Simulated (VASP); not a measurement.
Consider the following.

```yaml
crystal:
  lattice:
    - [-1.41344, 1.41344, 1.41344]
    - [1.41344, -1.41344, 1.41344]
    - [1.41344, 1.41344, -1.41344]
  atoms:
    - { symbol: Cr, position: [0.00000, 0.00000, 0.00000] }
```

These are r2SCAN meta-GGA, VASP's PBE PAW potentials (set 64) (plane waves; VASP) values and carry that method's errors. Run with 400 eV cut-off, 20×20×20 Γ-centred mesh, tetrahedra with Blöchl corrections, potentials Cr_pv.

### Question
Give the energies of bands 4 to 8 at the high-symmetry points, in eV from the Fermi level.

### Answer

```json
[
 {"band": "4", "Γ": "-8.51", "H": "-4.56", "N": "-4.79", "P": "-2.58"},
 {"band": "5", "Γ": "-1.01", "H": "-4.56", "N": "-2.68", "P": "-2.58"},
 {"band": "6", "Γ": "-1.00", "H": "2.56", "N": "1.00", "P": "-2.58"},
 {"band": "7", "Γ": "-1.00", "H": "2.56", "N": "1.35", "P": "1.86"},
 {"band": "8", "Γ": "1.43", "H": "2.56", "N": "1.79", "P": "1.86"}
]
```

It has no gap at this level: it comes out as a metal or semimetal.

The structure was generated: Cr was put into the bcc type (Im-3m), which need not be its known phase. It was relaxed first, which changed the volume by -5 %. The run is not spin-polarised, so no magnetic state was tried.
